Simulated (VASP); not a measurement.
```
AlB2
1.0
    1.48704    -2.57564     0.00000
    1.48704     2.57564     0.00000
    0.00000     0.00000     3.23504
Al B
1 2
Cartesian
  0.00000   0.00000   0.00000
  1.48704   0.85855   1.61752
  1.48704  -0.85855   1.61752
```

Level of theory: LDA (Ceperley-Alder, Perdew-Zunger), VASP's LDA PAW potentials (set 64) (plane waves; VASP 6.6.1). Run with 520 eV cut-off, 13×13×11 Γ-centred mesh, tetrahedra with Blöchl corrections, potentials Al B.

What does the run give for the energy per atom (σ→0), band gap (on the k-mesh) with the smallest direct gap where there is one?

The band gap (on the k-mesh) is none (metal, semimetal or under 0.01 eV) and the energy per atom (σ→0) comes out as -6.450 eV/atom.

Total energies compare only between runs with the same potentials, cut-off and functional.

The compound is AlB2 in the AlB2 type structure. It was relaxed first. The electron count is odd and the run is not spin-polarised, which forces a metal.
